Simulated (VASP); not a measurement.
All values below come from PBE GGA, VASP's PBE PAW potentials (set 64) (plane waves; VASP).

A VASP calculation is set up with these files.

POSCAR:
```
PtAs2
5.9688060
  1.0000000000   0.0000000000   0.0000000000
  0.0000000000   1.0000000000   0.0000000000
  0.0000000000   0.0000000000   1.0000000000
As Pt
8 4
Cart
  0.6170000000   0.8830000000   0.1170000000
  0.1170000000   0.6170000000   0.8830000000
  0.6170000000   0.6170000000   0.6170000000
  0.3830000000   0.3830000000   0.3830000000
  0.8830000000   0.1170000000   0.6170000000
  0.8830000000   0.3830000000   0.1170000000
  0.1170000000   0.8830000000   0.3830000000
  0.3830000000   0.1170000000   0.8830000000
  0.0000000000   0.5000000000   0.5000000000
  0.5000000000   0.0000000000   0.5000000000
  0.0000000000   0.0000000000   0.0000000000
  0.5000000000   0.5000000000   0.0000000000
```

INCAR:
```
ALGO = Normal
EDIFF = 1E-6
ENCUT = 300
GGA = PE
ISIF = 2
ISMEAR = -1
LASPH = .TRUE.
LCHARG = .FALSE.
LMAXMIX = 6
LREAL = .FALSE.
LWAVE = .FALSE.
NBANDS = 72
NELM = 100
PREC = Accurate
SIGMA = 0.01
SYSTEM = PtAs2
```

### KPOINTS
```
K-points
0
Gamma
5 5 5
0 0 0
```

POTCAR, in this order: As Pt (PBE.64 set). Program: vasp_std.

The resulting files:

OUTCAR:
```
 ion  position               nearest neighbor table
   1  0.617  0.883  0.117-   8 2.42  10 2.49  11 2.49  12 2.49
   2  0.117  0.617  0.883-   6 2.42   9 2.49  11 2.49  12 2.49
   3  0.617  0.617  0.617-   4 2.42   9 2.49  10 2.49  12 2.49
   4  0.383  0.383  0.383-   3 2.42   9 2.49  10 2.49  12 2.49
   5  0.883  0.117  0.617-   7 2.42   9 2.49  10 2.49  11 2.49
   6  0.883  0.383  0.117-   2 2.42   9 2.49  11 2.49  12 2.49
   7  0.117  0.883  0.383-   5 2.42   9 2.49  10 2.49  11 2.49
   8  0.383  0.117  0.883-   1 2.42  10 2.49  11 2.49  12 2.49
   9  0.000  0.500  0.500-   2 2.49   3 2.49   4 2.49   5 2.49   6 2.49   7 2.49
  10  0.500  0.000  0.500-   1 2.49   3 2.49   4 2.49   5 2.49   7 2.49   8 2.49
  11  0.000  0.000  0.000-   1 2.49   2 2.49   5 2.49   6 2.49   7 2.49   8 2.49
  12  0.500  0.500  0.000-   1 2.49   2 2.49   3 2.49   4 2.49   6 2.49   8 2.49
  LATTYP: Found a simple cubic cell.
 ALAT       =     5.9688060000
 Subroutine PRICEL returns:
 Original cell was already a primitive cell.
 Subroutine GETGRP returns: Found 24 space group operations
The static configuration has the point symmetry S_6 .
 The point group associated with its full space group is T_h .
The dynamic configuration has the point symmetry S_6 .
 Subroutine INISYM returns: Found 24 space group operations
 Subroutine IBZKPT returns following result:
 Found     11 irreducible k-points:

...
```

OSZICAR:
```
       N       E                     dE             d eps       ncg     rms          rms(c)
DAV:   1     0.257387798811E+03    0.25739E+03   -0.24250E+04  1600   0.631E+02
DAV:   2    -0.569516429347E+02   -0.31434E+03   -0.29570E+03  1912   0.166E+02
DAV:   3    -0.709656717293E+02   -0.14014E+02   -0.13775E+02  1864   0.323E+01
DAV:   4    -0.710685068594E+02   -0.10284E+00   -0.10279E+00  1808   0.307E+00
DAV:   5    -0.710698816642E+02   -0.13748E-02   -0.13748E-02  1816   0.353E-01    0.228E+01
DAV:   6    -0.684406245799E+02    0.26293E+01   -0.91320E+00  1736   0.168E+01    0.990E+00
DAV:   7    -0.679207032305E+02    0.51992E+00   -0.14975E+00  1680   0.637E+00    0.536E+00
DAV:   8    -0.678227165858E+02    0.97987E-01   -0.12626E-01  1776   0.115E+00    0.111E+00
DAV:   9    -0.678137083617E+02    0.90082E-02   -0.17543E-02  1728   0.708E-01    0.278E-01
DAV:  10    -0.678142938447E+02   -0.58548E-03   -0.24562E-03  1776   0.167E-01    0.721E-02
DAV:  11    -0.678142567545E+02    0.37090E-04   -0.14194E-04  1760   0.703E-02    0.162E-02
DAV:  12    -0.678142533967E+02    0.33578E-05   -0.19367E-05  1760   0.169E-02    0.275E-03
DAV:  13    -0.678142543959E+02   -0.99918E-06   -0.92373E-07  1104   0.290E-03
   1 F= -.67814254E+02 E0= -.67814254E+02  d E =-.563308E-11
```

### OUTCAR
```
------------------------ aborting loop because EDIFF is reached ----------------------------------------
  FORCE on cell =-STRESS in cart. coord.  units (eV):
  Direction    XX          YY          ZZ          XY          YZ          ZX
  --------------------------------------------------------------------------------------
  Total        8.8491313      8.8491313      8.8491313      0.0000000      0.0000000      0.0000000
  in kB       66.6728207     66.6728207     66.6728207      0.0000000      0.0000000      0.0000000
  external PRESSURE =      66.6728207 kB  Pullay stress =       0.0000000 kB
  volume of cell :      212.65
      direct lattice vectors                 reciprocal lattice vectors
     5.968806000  0.000000000  0.000000000     0.167537695  0.000000000  0.000000000
     0.000000000  5.968806000  0.000000000     0.000000000  0.167537695  0.000000000
     0.000000000  0.000000000  5.968806000     0.000000000  0.000000000  0.167537695
  FREE ENERGIE OF THE ION-ELECTRON SYSTEM (eV)
  ---------------------------------------------------
  free  energy   TOTEN  =       -67.8142543959 eV

  energy  without entropy=      -67.8142543959  energy(sigma->0) =      -67.81425440
```
(Selected blocks of OUTCAR.)

At this cut-off the stress carries a Pulay error, which pulls relaxed volumes low.

The structure is a typed PtAs2 crystal. The cell was not relaxed at this level. The run is one of a series of settings (NBANDS = 72 against the base run), some of them coarse on purpose.
